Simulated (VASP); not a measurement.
**CsSb6I: single point with r2SCAN**

Crystal: CsSb6I.

```
CELL_PARAMETERS angstrom
6.37046 -0.11234 -0.07231
-0.83288 6.56475 0.06225
-0.77827 -0.77020 6.37857
ATOMIC_POSITIONS crystal
Sb 0.07296 0.80160 0.69722
Sb 0.71016 0.07403 0.81024
Sb 0.81641 0.71689 0.06971
Sb 0.91199 0.18766 0.30546
Sb 0.30816 0.91843 0.19621
Sb 0.18463 0.30818 0.92845
Cs 0.48918 0.48665 0.50288
I 0.00715 0.01077 0.99545
```

The cell was built by a generator and needn't be a form met in nature.

```json
{
  "Program": "VASP 6.6.1",
  "Task": "single point",
  "Functional": "r2SCAN",
  "Potentials or basis": "VASP PAW PBE potentials, release 64 (Sb, Cs_sv, I)",
  "Cutoff": "520 eV",
  "k mesh": "3 × 3 × 3, shifted",
  "Occupations": "fermi-dirac, width 0.1 eV",
  "Spin": "no spin polarisation",
  "Dipole correction": "no",
  "Further INCAR settings": "ALGO = Normal; EDIFF = 1e-06; NBANDS = 33"
}
```

The pressure is 31.2 GPa, the largest force is 15.420 eV/Å and the band gap on the k mesh is 0.04 eV, indirect (least direct gap 0.19 eV).

Forces on the atoms (eV/Å):
```
Sb    2.833  -4.406  -7.064
Sb  -12.489   4.179  -8.021
Sb   -5.583 -11.835   2.674
Sb   -3.068   3.253   6.415
Sb    7.379  -3.354   5.174
Sb    5.799  13.068  -2.416
Cs    0.096   0.122  -0.034
I     5.033  -1.028   3.273
```

Stress tensor (GPa, compression positive):
```
30.93  2.29  4.43
 2.29 36.98 -2.54
 4.43 -2.54 25.67
```

Levels at points of the mesh, in eV from the valence-band top:
```csv
k point,band 19,band 20,band 21,band 22,band 23,band 24,band 25,band 26,band 27,band 28
"(0.50, 0.00, 0.50)",-1.29,-1.06,-0.79,-0.34,-0.10,0.29,0.55,0.86,1.62,2.11
```

Run time: 4.6 min on 1 thread of Intel(R) Xeon(R) Platinum 8559C (Emerald Rapids), with other jobs on the host, peak memory 0.42 GiB.

Caveat: the pressure on the cell as given is tens of GPa; the PAW data sets were made with another functional, which shifts forces and pressure a little; spin-orbit coupling is left out, which moves the levels of the heavy elements. r2SCAN opens gaps a little over a GGA but as a rule still falls short of measured ones.
